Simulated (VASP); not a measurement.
Level of theory: revPBE GGA, VASP's PBE PAW potentials (set 64) (plane waves; VASP).

VASP ran on this input.

**POSCAR**
```
NbN
1
    0.0000000000     2.1950000000     2.1950000000
    2.1950000000     0.0000000000     2.1950000000
    2.1950000000     2.1950000000     0.0000000000
Nb N
1 1
Direct
  0.0000000000   0.0000000000   0.0000000000
  0.5000000000   0.5000000000   0.5000000000
```

**KPOINTS**
```
Automatic mesh
0
Gamma
13 13 13
0 0 0
```

### INCAR
```
# general
SYSTEM  = NbN
PREC    = Accurate
ENCUT   = 520
LREAL   = F   # projection in real space or not
LASPH   = T   # aspherical one-centre terms

# electronic loop
EDIFF   = 1E-6   # SCF stop (eV)
NELM    = 100   # most electronic steps
ALGO    = Normal   # blocked Davidson
LMAXMIX = 4   # l cut-off of mixed one-centre charges

# smearing
ISMEAR  = 1   # Methfessel-Paxton
SIGMA   = 0.1   # width (eV)

# functional
GGA     = RE

# ions
IBRION  = 2   # conjugate gradients
NSW     = 60   # most ionic steps
ISIF    = 3
EDIFFG  = -0.01   # ionic stop

# output
LWAVE   = F
LCHARG  = F
```

POTCAR, in this order: Nb_sv N (PBE.64 set). Program: vasp_std.

The run wrote:

### OUTCAR
```
 ion  position               nearest neighbor table
   1  0.000  0.000  0.000-   2 2.19   2 2.19   2 2.19   2 2.19   2 2.19   2 2.19
   2  0.500  0.500  0.500-   1 2.19   1 2.19   1 2.19   1 2.19   1 2.19   1 2.19
  LATTYP: Found a face centered cubic cell.
 ALAT       =     4.3900000000
 Subroutine PRICEL returns:
 Original cell was already a primitive cell.
 Subroutine GETGRP returns: Found 48 space group operations
The static configuration has the point symmetry O_h .
The dynamic configuration has the point symmetry O_h .
 Subroutine INISYM returns: Found 48 space group operations
 Subroutine IBZKPT returns following result:
 Found     84 irreducible k-points:

 Following reciprocal coordinates:
            Coordinates               Weight
  0.000000  0.000000  0.000000      1.000000
  0.076923  0.000000  0.000000      8.000000
  0.153846  0.000000  0.000000      8.000000
  0.230769  0.000000  0.000000      8.000000
  0.307692  0.000000  0.000000      8.000000
  0.384615  0.000000  0.000000      8.000000
  0.461538  0.000000  0.000000      8.000000
  0.076923  0.076923  0.000000      6.000000
  0.153846  0.076923  0.000000     24.000000
...
```

**OSZICAR**
```
       N       E                     dE             d eps       ncg     rms          rms(c)
DAV:   1     0.167751048955E+03    0.16775E+03   -0.10515E+04  2184   0.146E+03
DAV:   2    -0.133800426359E+02   -0.18113E+03   -0.17468E+03  2544   0.502E+02
DAV:   3    -0.225059290211E+02   -0.91259E+01   -0.86424E+01  3107   0.957E+01
DAV:   4    -0.230304335091E+02   -0.52450E+00   -0.52303E+00  3245   0.226E+01
DAV:   5    -0.230473542522E+02   -0.16921E-01   -0.16912E-01  3237   0.321E+00    0.128E+01
DAV:   6    -0.197944815432E+02    0.32529E+01   -0.15341E+01  3525   0.382E+01    0.453E+00
DAV:   7    -0.196711654924E+02    0.12332E+00   -0.78114E-01  3088   0.993E+00    0.274E+00
DAV:   8    -0.196627796627E+02    0.83858E-02   -0.17262E-01  3037   0.463E+00    0.860E-01
DAV:   9    -0.196590759292E+02    0.37037E-02   -0.34160E-02  3009   0.190E+00    0.461E-01
DAV:  10    -0.196593627461E+02   -0.28682E-03   -0.21162E-03  3176   0.601E-01    0.160E-01
DAV:  11    -0.196592568355E+02    0.10591E-03   -0.70926E-04  2856   0.270E-01    0.388E-02
DAV:  12    -0.196592564940E+02    0.34149E-06   -0.38827E-05  2923   0.755E-02    0.855E-03
DAV:  13    -0.196592568192E+02   -0.32525E-06   -0.24793E-06  2351   0.236E-02
   1 F= -.19659257E+02 E0= -.19659465E+02  d E =-.196593E+02
       N       E                     dE             d eps       ncg     rms          rms(c)
DAV:   1    -0.205326832802E+02   -0.87343E+00   -0.33632E+01  2399   0.849E+01    0.671E+00
DAV:   2    -0.197735499493E+02    0.75913E+00   -0.26815E+00  2896   0.228E+01    0.305E+00
DAV:   3    -0.195863153663E+02    0.18723E+00   -0.82286E-01  3826   0.901E+00    0.711E-01
DAV:   4    -0.195962244643E+02   -0.99091E-02   -0.48157E-02  4221   0.192E+00    0.680E-01
DAV:   5    -0.196012659903E+02   -0.50415E-02   -0.21927E-03  3410   0.466E-01    0.484E-01
DAV:   6    -0.196113949733E+02   -0.10129E-01   -0.19519E-02  3583   0.908E-01    0.137E-01
DAV:   7    -0.196115863767E+02   -0.19140E-03   -0.12902E-03  2758   0.328E-01    0.788E-02
DAV:   8    -0.196116019650E+02   -0.15588E-04   -0.84919E-05  3838   0.104E-01    0.186E-02
DAV:   9    -0.196115946793E+02    0.72857E-05   -0.12590E-05  2616   0.432E-02    0.105E-02
DAV:  10    -0.196115980361E+02   -0.33568E-05   -0.25702E-06  1948   0.198E-02    0.860E-04
DAV:  11    -0.196115978567E+02    0.17937E-06   -0.27739E-07  1162   0.710E-03
   2 F= -.19611598E+02 E0= -.19611857E+02  d E =0.476590E-01
       N       E                     dE             d eps       ncg     rms          rms(c)
DAV:   1    -0.201139282330E+02   -0.50233E+00   -0.15091E+01  2249   0.562E+01    0.528E+00
DAV:   2    -0.197350090565E+02    0.37892E+00   -0.97245E-01  2630   0.142E+01    0.193E+00
DAV:   3    -0.196620720473E+02    0.72937E-01   -0.47152E-01  3582   0.690E+00    0.896E-01
DAV:   4    -0.196694859723E+02   -0.74139E-02   -0.11712E-02  2866   0.120E+00    0.490E-01
DAV:   5    -0.196769966366E+02   -0.75107E-02   -0.23743E-02  3859   0.904E-01    0.158E-01
DAV:   6    -0.196772245724E+02   -0.22794E-03   -0.38692E-04  2554   0.176E-01    0.214E-01
DAV:   7    -0.196768903571E+02    0.33422E-03   -0.55996E-04  3800   0.294E-01    0.116E-02
DAV:   8    -0.196768927661E+02   -0.24091E-05   -0.17542E-05  2933   0.385E-02    0.487E-03
DAV:   9    -0.196768924966E+02    0.26948E-06   -0.81721E-07  1533   0.116E-02
   3 F= -.19676892E+02 E0= -.19677124E+02  d E =-.176357E-01
```

**OUTCAR**
```
------------------------ aborting loop because EDIFF is reached ----------------------------------------
  FORCE on cell =-STRESS in cart. coord.  units (eV):
  Direction    XX          YY          ZZ          XY          YZ          ZX
  --------------------------------------------------------------------------------------
  Total       -0.0184432     -0.0184432     -0.0184432     -0.0000000      0.0000000      0.0000000
  in kB       -1.3562031     -1.3562031     -1.3562031     -0.0000000      0.0000000      0.0000000
  external PRESSURE =      -1.3562031 kB  Pullay stress =       0.0000000 kB
  volume of cell :       21.79
      direct lattice vectors                 reciprocal lattice vectors
    -0.000000000  2.216822837  2.216822837    -0.225548019  0.225548019  0.225548019
     2.216822837 -0.000000000  2.216822837     0.225548019 -0.225548019  0.225548019
     2.216822837  2.216822837  0.000000000     0.225548019  0.225548019 -0.225548019
  FREE ENERGIE OF THE ION-ELECTRON SYSTEM (eV)
  ---------------------------------------------------
  free  energy   TOTEN  =       -19.6768924966 eV

  energy  without entropy=      -19.6775878607  energy(sigma->0) =      -19.67712428

 reached required accuracy - stopping structural energy minimisation
```
(Selected blocks of OUTCAR.)

CONTCAR:
```
NbN
   1.00000000000000
    -0.0000000000000000    2.2168228371435652    2.2168228371435656
     2.2168228371435656   -0.0000000000000000    2.2168228371435656
     2.2168228371435656    2.2168228371435652    0.0000000000000000
  Nb              N
     1     1
Direct
     0.0000000000000000    0.0000000000000000    0.0000000000000000
     0.5000000000000000    0.5000000000000000    0.5000000000000000
```

Energy and stress use the plane-wave basis of the starting cell.

The compound is NbN in the rock salt structure, the cubic δ form, which competes with hexagonal ones. This run relaxes it. Symmetry was kept, so distortions that lower it aren't found. VASP warned that the highest band is occupied, so more bands are needed.
